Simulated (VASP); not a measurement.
# ZnCdO2 (Ima2) in VASP: single point with PBEsol

Aim: the single point of ZnCdO2 with PBEsol.

Everything below comes from runs of VASP 6.6.1. Logs are shortened: lines on timing, memory, paths and dates and some standing lists are left out, and cuts for length are marked.

## (1) The cell of the first run

It takes space group Ima2 (No. 46, orthorhombic). The conventional cell has a = 4.375 Å, b = 8.509 Å, c = 5.092 Å, α = 90.00°, β = 90.00°, γ = 90.00°. Zn (site symmetry m) has 5 O at 2.00 to 2.21 Å within 2.6 Å. Within 3.1 Å of Cd (site symmetry m) lie 6 O at 2.25 to 2.85 Å and 2 Cd at 3.06 Å and 2 Zn at 3.06 Å. O (site symmetry m) has 3 Zn at 2.00 to 2.21 Å and 2 Cd at 2.25 to 2.28 Å within 2.6 Å. Within 2.7 Å of O (site symmetry m) lie 2 Zn at 2.01 to 2.04 Å and 3 Cd at 2.26 to 2.37 Å.

## (2) Single point, PBEsol

File INCAR:

```
PREC = Accurate
ENCUT = 600
EDIFF = 1E-6
ISMEAR = -1
SIGMA = 0.05
LREAL = F
LASPH = T
NELM = 120
ALGO = Normal
ISIF = 2
LWAVE = F
LCHARG = F
GGA = PS
NBANDS = 46
GGA_COMPAT = F
```

File KPOINTS:

```
Automatic mesh
0
Gamma
  6 6 6
```

File POSCAR:

```
ZnCdO2
1.0
   -2.5480846468      2.1886885735      4.2526203784
    2.5415587804     -2.1888646181      4.2564262704
    2.5504055814      2.1861655159     -4.2525302050
Zn Cd O
2 2 4
Direct
    0.0111372998     -0.0353077191     -0.0241941262
    0.7574387711      0.2109930963      0.4758067255
    0.2597985498      0.7174905517      0.4799343969
    0.5087699497      0.4664596670     -0.0200640100
    0.2428054357      0.2596303542      0.0390689434
   -0.0115600064      0.5498197486      0.5836239880
    0.7801264675      0.8415092566      0.0836228405
    0.5257630473      1.0425866475      0.5390671648
```

Potentials or basis: VASP PAW PBE potentials, release 64 (Zn, Cd, O).

The run is started by

```sh
$ cat potpaw_PBE.64/Zn/POTCAR potpaw_PBE.64/Cd/POTCAR potpaw_PBE.64/O/POTCAR > POTCAR
$ mpirun -np 1 vasp_std > vasp.out
```

OUTCAR:

```text
PREC = Accurate
   ENCUT = 600
   EDIFF = 1E-6
   ISMEAR = -1
   LREAL = F
   LASPH = T
   NELM = 120
   ISIF = 2
   GGA = PS

 ion  position               nearest neighbor table
   1  0.011  0.965  0.976-   5 2.00   6 2.01   7 2.04   8 2.21   8 2.21   2 3.03   2 3.03   3 3.06
                             3 3.06   3 3.29   3 3.33   4 3.34   4 3.34   4 3.37   4 3.37
   2  0.757  0.211  0.476-   8 2.00   7 2.01   6 2.04   5 2.21   5 2.21   1 3.03   1 3.03   4 3.06
                             4 3.06   4 3.29   4 3.33   3 3.34   3 3.34   3 3.37   3 3.37
   3  0.260  0.717  0.480-   5 2.25   7 2.26   7 2.26   8 2.28   6 2.37   5 2.85   4 3.06   4 3.06
                             1 3.06   1 3.06   1 3.29   4 3.31   4 3.31   1 3.33   2 3.34   2 3.34
   4  0.509  0.466  0.980-   8 2.25   6 2.26   6 2.26   5 2.28   7 2.37   8 2.85   3 3.06   3 3.06
                             2 3.06   2 3.06   2 3.29   3 3.31   3 3.31   2 3.33   1 3.34   1 3.34
   5  0.243  0.260  0.039-   1 2.00   2 2.21   2 2.21   3 2.25   4 2.28   3 2.85
   6  0.988  0.550  0.584-   1 2.01   2 2.04   4 2.26   4 2.26   3 2.37
   7  0.780  0.842  0.084-   2 2.01   1 2.04   3 2.26   3 2.26   4 2.37
   8  0.526  0.043  0.539-   2 2.00   1 2.21   1 2.21   4 2.25   3 2.28   4 2.85

  LATTYP: Found a body centered orthorhombic cell.
 ALAT       =     4.3748547060
 B/A-ratio  =     1.1639167264
 C/A-ratio  =     1.9449901139

  Lattice vectors:

 A1 = (   2.5480846468,  -2.1886885735,  -4.2526203784)
 A2 = (  -2.5415587804,   2.1888646181,  -4.2564262704)
 A3 = (   2.5438797150,   2.1859894713,   4.2565164438)

Analysis of symmetry for initial positions (statically):
=====================================================================
 Subroutine PRICEL returns:
 Original cell was already a primitive cell.

 Routine SETGRP: Setting up the symmetry group for a
 body centered orthorhombic supercell.

 Subroutine GETGRP returns: Found  2 space group operations
 (whereof  1 operations were pure point group operations)
 out of a pool of  8 trial point group operations.

The static configuration has the point symmetry C_1 .
 The point group associated with its full space group is C_1h.

Analysis of symmetry for dynamics (positions and initial velocities):
=====================================================================
 Subroutine PRICEL returns:
 Original cell was already a primitive cell.

 Routine SETGRP: Setting up the symmetry group for a
 body centered orthorhombic supercell.

 Subroutine GETGRP returns: Found  2 space group operations
 (whereof  1 operations were pure point group operations)
 out of a pool of  8 trial point group operations.

The dynamic configuration has the point symmetry C_1 .
 The point group associated with its full space group is C_1h.

 Subroutine INISYM returns: Found  2 space group operations
 (whereof  1 operations are pure point group operations),
 and found     1 'primitive' translations

----------------------------------------------------------------------------------------

                                     Primitive cell

  volume of cell :      94.7764

  direct lattice vectors                    reciprocal lattice vectors
    -2.548084647  2.188688573  4.252620378     0.000031237  0.228576613  0.117526732
     2.541558780 -2.188864618  4.256426270     0.196297771 -0.000106565  0.117672524
     2.550405581  2.186165516 -4.252530205     0.196508852  0.228474797  0.000155436

  length of vectors
     5.419213331  5.419207871  5.419215943     0.257021014  0.228866007  0.301357738

  position of ions in fractional coordinates (direct lattice)
     0.011137300  0.964692281  0.975805874
     0.757438771  0.210993096  0.475806726
     0.259798550  0.717490552  0.479934397
     0.508769950  0.466459667  0.979935990
     0.242805436  0.259630354  0.039068943
     0.988439994  0.549819749  0.583623988
     0.780126467  0.841509257  0.083622840
     0.525763047  0.042586648  0.539067165

  ion indices of the primitive-cell ions
   primitive index   ion index
                 1           1
                 2           2
                 3           3
                 4           4
                 5           5
                 6           6
                 7           7
                 8           8

----------------------------------------------------------------------------------------

 KPOINTS: Automatic mesh

Automatic generation of k-mesh.
 Grid dimensions read from file:
 generate k-points for:    6    6    6

 Generating k-lattice:

  Cartesian coordinates                     Fractional coordinates (reciprocal lattice)
     0.000005206  0.038096102  0.019587789     0.166666667  0.000000000 -0.000000000
     0.032716295 -0.000017761  0.019612087    -0.000000000  0.166666667  0.000000000
     0.032751475  0.038079133  0.000025906    -0.000000000 -0.000000000  0.166666667

  Length of vectors
     0.042836836  0.038144334  0.050226290

  Shift w.r.t. Gamma in fractional coordinates (k-lattice)
     0.000000000  0.000000000  0.000000000

 Subroutine IBZKPT returns following result:
 ===========================================

 Found     68 irreducible k-points:

 Following reciprocal coordinates:
            Coordinates               Weight
  0.000000  0.000000  0.000000      1.000000
  0.166667 -0.000000 -0.000000      4.000000
  0.333333 -0.000000  0.000000      4.000000
  0.500000  0.000000 -0.000000      2.000000
  0.000000  0.166667 -0.000000      4.000000
  0.166667  0.166667 -0.000000      4.000000
[... 16 lines left out ...]
 -0.333333  0.333333  0.000000      2.000000
  0.000000  0.000000 -0.333333      2.000000
 [... further k-points ...]
   k-points           NKPTS =     68   k-points in BZ     NKDIM =     68   number of bands    NBANDS=     46
   number of dos      NEDOS =    301   number of ions     NIONS =      8
   total plane-waves  NPLWV = 110592
   dimension x,y,z NGX =    48 NGY =   48 NGZ =   48
   dimension x,y,z NGXF=    96 NGYF=   96 NGZF=   96
   ions per type =               2   2   4
   NGX,Y,Z   is equivalent  to a cutoff of  14.73, 14.73, 14.73 a.u.
   NGXF,Y,Z  is equivalent  to a cutoff of  29.45, 29.45, 29.45 a.u.
 SYSTEM =  unknown system
   PREC   = accura    normal or accurate (medium, high low for compatibility)
   ISTART =      0    job   : 0-new  1-cont  2-samecut
   ICHARG =      2    charge: 1-file 2-atom 10-const
   ISPIN  =      1    spin polarized calculation?
   LNONCOLLINEAR =      F non collinear calculations
   LSORBIT =      F    spin-orbit coupling
   LASPH  =      T    aspherical Exc in radial PAW
   ENCUT  =  600.0 eV  44.10 Ry    6.64 a.u.  10.82 10.82 10.82*2*pi/ulx,y,z
   NELM   =    120;   NELMIN=  2; NELMDL= -5     # of ELM steps
   EDIFF  = 0.1E-05   stopping-criterion for ELM
   LREAL  =      F    real-space projection
   EDIFFG = 0.1E-04   stopping-criterion for IOM
   NSW    =      0    number of steps for IOM
   IBRION =     -1    ionic relax: 0-MD 1-quasi-New 2-CG
   NFREE  =      0    steps in history (QN), initial steepest desc. (CG)
   ISIF   =      2    stress and relaxation
   ISYM   =      2    0-nonsym 1-usesym 2-fastsym
   POTIM  = 0.5000    time-step for ionic-motion
   TEBEG  =    0.0;   TEEND  =   0.0 temperature during run
   PSTRESS=    0.0 pullay stress
   NELECT =      72.0000    total number of electrons
   NUPDOWN=      -1.0000    fix difference up-down
   EMIN   =  10.00;   EMAX   =-10.00  energy-range for DOS
   EFERMI =   0.00;   METHOD = LEGACY
   ISMEAR =    -1;   SIGMA  =   0.05  broadening in eV -4-tet -1-fermi 0-gaus
   EFERMI_NEDOS =   21; number of points for ismear=-14 and -15
   IALGO  =     38    algorithm
   IMIX   =      4    mixing-type and parameters
     AMIX     =   0.40;   BMIX     =  1.00
     AMIX_MAG =   1.60;   BMIX_MAG =  1.00
  volume/ion in A,a.u.               =      11.85        79.95
  Fermi-wavevector in a.u.,A,eV,Ry     =   1.493776  2.822828 30.359604  2.231368
  Thomas-Fermi vector in A             =   2.606134
   LORBIT       =      0    0 simple, 1 ext, 2 COOP (PROOUT), +10 PAW based schemes
   GGA     = PS    functional components
   LHFCALC =     F    Hartree Fock is set to
   AEXX    =    0.0000 exact exchange contribution
   IVDW    =     0    specifies the selected vdW correction
   LEPSILON=     F    determine dielectric tensor
   LRPA    =     F    only Hartree local field effects (RPA)
 non-spin polarized calculation
  energy-cutoff  :      600.00
  volume of cell :       94.78
 maximum number of plane-waves:      3182
 NGX is ok and might be reduce to    48
   NGX = 21   NGY = 21   NGZ = 21

 number of electron      72.0000000 magnetization

 Free energy of the ion-electron system (eV)
  ---------------------------------------------------
  ext. energy  EPLUGINS =         0.00000000
  ---------------------------------------------------
  free energy    TOTEN  =       -35.67469311 eV

  energy without entropy =      -35.67254959  energy(sigma->0) =      -35.67362135

 E-fermi :   2.1195     XC(G=0): -11.9378

 val. band max:        1.9785946341   @ k =  -0.0000  -0.0000   0.5000
 cond. band min:       2.8258998209   @ k =   0.0000   0.1667  -0.0000
 fundamental gap:      0.8473051868
 Fermi energy:         2.1195037840

 k-point     1 :       0.0000    0.0000    0.0000
  band No.  band energies     occupation
      1     -15.9610      2.00000
      2     -15.0834      2.00000
      3     -14.9339      2.00000
      4     -14.6715      2.00000
      5      -5.2796      2.00000
      6      -5.2664      2.00000
[... 38 lines left out ...]
     45      11.9305      0.00000
     46      12.0253      0.00000

 k-point     2 :       0.1667   -0.0000   -0.0000
  band No.  band energies     occupation
      1     -15.8586      2.00000
      2     -15.0709      2.00000
      3     -14.9452      2.00000
      4     -14.6951      2.00000
      5      -5.4624      2.00000
      6      -5.3299      2.00000
[... 38 lines left out ...]
     45      11.4642      0.00000
     46      11.8127      0.00000

 k-point     3 :       0.3333   -0.0000    0.0000
  band No.  band energies     occupation
      1     -15.6010      2.00000
      2     -15.0610      2.00000
      3     -14.9627      2.00000
      4     -14.7858      2.00000
      5      -5.5036      2.00000
      6      -5.4739      2.00000
[... 1018 lines left out ...]
     45      12.3435      0.00000
     46      12.5667      0.00000

 k-point    24 :       0.0000    0.0000   -0.3333
  band No.  band energies     occupation
      1     -15.5202      2.00000
      2     -15.1043      2.00000
      3     -14.9427      2.00000
      4     -14.7666      2.00000
      5      -5.7334      2.00000
      6      -5.5969      2.00000
[... 38 lines left out ...]
     45      12.3435      0.00000
     46      12.5666      0.00000

 [... further k-points ...]
[... 5 lines left out ...]
  --------------------------------------------------------------------------------------
  -------------------------------------------------------------------------------------
  Total        0.6171925      0.7510918      0.8483566      0.0002008     -0.0000022     -0.0001784
  in kB       10.4335243     12.6970663     14.3413098      0.0033940     -0.0000376     -0.0030155
  external PRESSURE =      12.4906335 kB  Pullay stress =       0.0000000 kB

 VOLUME and BASIS-vectors are now :
 -----------------------------------------------------------------------------
  energy-cutoff  :      600.00
  volume of cell :       94.78
      direct lattice vectors                 reciprocal lattice vectors
    -2.548084647  2.188688573  4.252620378     0.000031237  0.228576613  0.117526732
     2.541558780 -2.188864618  4.256426270     0.196297771 -0.000106565  0.117672524
     2.550405581  2.186165516 -4.252530205     0.196508852  0.228474797  0.000155436

 POSITION                                       TOTAL-FORCE (eV/Angst)
 -----------------------------------------------------------------------------------
      4.91214      0.04607      0.00386         0.021964     -0.000243     -0.008702
     -0.18027      2.23615      2.09579         0.021951     -0.000244      0.008735
      2.38558      0.04734      2.11783         0.010779     -0.000139     -0.027919
      2.38838      2.23482     -0.01815         0.010736     -0.000140      0.027936
      0.14082      0.04854      1.97151        -0.039976      0.000151     -0.022018
      0.36725      2.23580      4.06185         0.007291      0.000233     -0.016205
      0.36419      0.04832      6.54380         0.007266      0.000232      0.016217
      0.14339      2.23601      0.12474        -0.040010      0.000150      0.021957
 -----------------------------------------------------------------------------------
    total drift:                               -0.000800      0.001067     -0.000283

  FREE ENERGIE OF THE ION-ELECTRON SYSTEM (eV)
  ---------------------------------------------------
  free  energy   TOTEN  =       -35.6746931068 eV

  energy  without entropy=      -35.6725495871  energy(sigma->0) =      -35.67362135
```

Wall time 19 min (1 thread of Intel Xeon 8259CL, shared host); peak memory 0.53 GiB.

What came out:

* Free energy: -35.6747 eV
* Pressure: 1.2 GPa
* Largest force: 0.046 eV/Å
* Band gap on the k mesh: zero (bands 36 and 37 overlap by 0.14 eV)

Forces in eV/Å, atoms in the order of the input:
```
Zn   0.022  0.000 -0.009
Zn   0.022  0.000  0.009
Cd   0.011  0.000 -0.028
Cd   0.011  0.000  0.028
O   -0.040  0.000 -0.022
O    0.007  0.000 -0.016
O    0.007  0.000  0.016
O   -0.040  0.000  0.022
```

Stress tensor (GPa, compression positive):
```
1.04 0.00 0.00
0.00 1.27 0.00
0.00 0.00 1.43
```

Caveat: semilocal functionals underestimate gaps, and a narrow one can read as zero; the PAW data sets were made with another functional, which shifts forces and pressure a little.

The gap in the log of VASP goes by the Fermi energy; the results here count the filled bands.